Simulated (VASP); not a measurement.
Computed with r2SCAN meta-GGA, VASP's PBE PAW potentials (set 64) (plane waves; VASP).

VASP input:

**POSCAR**
```
SrTe
1
   -0.0000000000     3.3552726750     3.3552726750
    3.3552726750     0.0000000000     3.3552726750
    3.3552726750     3.3552726750    -0.0000000000
Sr Te
1 1
Direct
  0.0000000000   0.0000000000   0.0000000000
  0.5000000000   0.5000000000   0.5000000000
```

**KPOINTS**
```
Regular mesh
0
G
6 6 6
```

INCAR:
```
SYSTEM = SrTe
PREC = Accurate; ENCUT = 400; LREAL = .FALSE.
LASPH = .TRUE.
EDIFF = 1E-6; NELM = 100; ALGO = Normal
LMAXMIX = 4; LMIXTAU = .TRUE.
ISMEAR = 0; SIGMA = 0.05
METAGGA = R2SCAN
IBRION = 2; NSW = 60; ISIF = 3
EDIFFG = -0.01
LWAVE = .FALSE.; LCHARG = .FALSE.
```

POTCAR, in this order: Sr_sv Te (PBE.64 set). Program: vasp_std.

The run wrote:

### OUTCAR
```
 ion  position               nearest neighbor table
   1  0.000  0.000  0.000-   2 3.36   2 3.36   2 3.36   2 3.36   2 3.36   2 3.36
   2  0.500  0.500  0.500-   1 3.36   1 3.36   1 3.36   1 3.36   1 3.36   1 3.36
  LATTYP: Found a face centered cubic cell.
 ALAT       =     6.7105453500
 Subroutine PRICEL returns:
 Original cell was already a primitive cell.
 Subroutine GETGRP returns: Found 48 space group operations
The static configuration has the point symmetry O_h .
The dynamic configuration has the point symmetry O_h .
 Subroutine INISYM returns: Found 48 space group operations
 Subroutine IBZKPT returns following result:
 Found     16 irreducible k-points:

 Following reciprocal coordinates:
            Coordinates               Weight
  0.000000  0.000000  0.000000      1.000000
  0.166667  0.000000  0.000000      8.000000
  0.333333  0.000000  0.000000      8.000000
  0.500000  0.000000  0.000000      4.000000
  0.166667  0.166667  0.000000      6.000000
  0.333333  0.166667  0.000000     24.000000
  0.500000  0.166667  0.000000     24.000000
 -0.333333  0.166667  0.000000     24.000000
 -0.166667  0.166667  0.000000     12.000000
  0.333333  0.333333  0.000000      6.000000
  0.500000  0.333333  0.000000     24.000000
 -0.333333  0.333333  0.000000     12.000000
  0.500000  0.500000  0.000000      3.000000
  0.500000  0.333333  0.166667     24.000000
 -0.333333  0.333333  0.166667     24.000000
 -0.333333  0.500000  0.166667     12.000000
   k-points           NKPTS =     16   k-points in BZ     NKDIM =     16   number of bands    NBANDS=     12
   number of dos      NEDOS =    301   number of ions     NIONS =      2
   total plane-waves  NPLWV =  32768
   dimension x,y,z NGX =    32 NGY =   32 NGZ =   32
   dimension x,y,z NGXF=    64 NGYF=   64 NGZF=   64
   ions per type =               1   1
   PREC   = accura    normal or accurate (medium, high low for compatibility)
   ISTART =      0    job   : 0-new  1-cont  2-samecut
...
```

OSZICAR:
```
       N       E                     dE             d eps       ncg     rms          rms(c)
DAV:   1     0.264947805897E+02    0.26495E+02   -0.62122E+03   384   0.965E+02
DAV:   2    -0.444426055041E+02   -0.70937E+02   -0.66404E+02   460   0.194E+02
DAV:   3    -0.485099941873E+02   -0.40674E+01   -0.40339E+01   568   0.429E+01
DAV:   4    -0.486894482236E+02   -0.17945E+00   -0.17904E+00   540   0.865E+00
DAV:   5    -0.486933244233E+02   -0.38762E-02   -0.38759E-02   544   0.131E+00    0.128E+01
DAV:   6    -0.444831842793E+02    0.42101E+01   -0.18787E+00   540   0.863E+00    0.891E+00
DAV:   7    -0.453635846138E+02   -0.88040E+00   -0.87326E-01   552   0.889E+00    0.162E+00
DAV:   8    -0.452300871374E+02    0.13350E+00   -0.63208E-01   496   0.635E+00    0.240E+00
DAV:   9    -0.444718284280E+02    0.75826E+00   -0.19420E-01   404   0.442E+00    0.103E+00
DAV:  10    -0.445861704716E+02   -0.11434E+00   -0.42391E-02   456   0.199E+00    0.533E-01
DAV:  11    -0.445182632955E+02    0.67907E-01   -0.59553E-02   384   0.249E+00    0.805E-01
DAV:  12    -0.445545028358E+02   -0.36240E-01   -0.26845E-02   384   0.172E+00    0.347E-01
DAV:  13    -0.445883375821E+02   -0.33835E-01   -0.82844E-03   400   0.810E-01    0.210E-01
DAV:  14    -0.445914011899E+02   -0.30636E-02   -0.54534E-03   400   0.829E-01    0.263E-01
DAV:  15    -0.445929935300E+02   -0.15923E-02   -0.15505E-03   444   0.414E-01    0.850E-02
DAV:  16    -0.445931080626E+02   -0.11453E-03   -0.59908E-05   508   0.766E-02    0.833E-02
DAV:  17    -0.445931507052E+02   -0.42643E-04   -0.14606E-05   460   0.465E-02    0.563E-02
DAV:  18    -0.445931570876E+02   -0.63825E-05   -0.59732E-05   508   0.748E-02    0.691E-03
DAV:  19    -0.445931565703E+02    0.51735E-06   -0.33653E-05   452   0.666E-02    0.154E-02
DAV:  20    -0.445932180236E+02   -0.61453E-04   -0.23149E-05   416   0.540E-02    0.400E-03
DAV:  21    -0.445932179923E+02    0.31260E-07   -0.97147E-07   364   0.124E-02
   1 F= -.44593218E+02 E0= -.44593218E+02  d E =-.445932E+02
```

OUTCAR:
```
------------------------ aborting loop because EDIFF is reached ----------------------------------------
  FORCE on cell =-STRESS in cart. coord.  units (eV):
  Direction    XX          YY          ZZ          XY          YZ          ZX
  --------------------------------------------------------------------------------------
  Total        0.0034631      0.0034631      0.0034631      0.0000000      0.0000000     -0.0000000
  in kB        0.0734452      0.0734452      0.0734452      0.0000000      0.0000000     -0.0000000
  external PRESSURE =       0.0734452 kB  Pullay stress =       0.0000000 kB
  volume of cell :       75.55
      direct lattice vectors                 reciprocal lattice vectors
     0.000000000  3.355272675  3.355272675    -0.149019185  0.149019185  0.149019185
     3.355272675  0.000000000  3.355272675     0.149019185 -0.149019185  0.149019185
     3.355272675  3.355272675  0.000000000     0.149019185  0.149019185 -0.149019185
 POSITION                                       TOTAL-FORCE (eV/Angst)
 -----------------------------------------------------------------------------------
      0.00000      0.00000      0.00000         0.000000     -0.000000      0.000000
      3.35527      3.35527      3.35527         0.000000      0.000000     -0.000000
 -----------------------------------------------------------------------------------
    total drift:                                0.000000     -0.000000     -0.000000
  FREE ENERGIE OF THE ION-ELECTRON SYSTEM (eV)
  ---------------------------------------------------
  free  energy   TOTEN  =       -44.5932179923 eV

  energy  without entropy=      -44.5932179923  energy(sigma->0) =      -44.59321799

 reached required accuracy - stopping structural energy minimisation
```
(Selected blocks of OUTCAR.)

The compound is SrTe in the rock salt structure. It was relaxed first. The start is the result of an earlier pass.
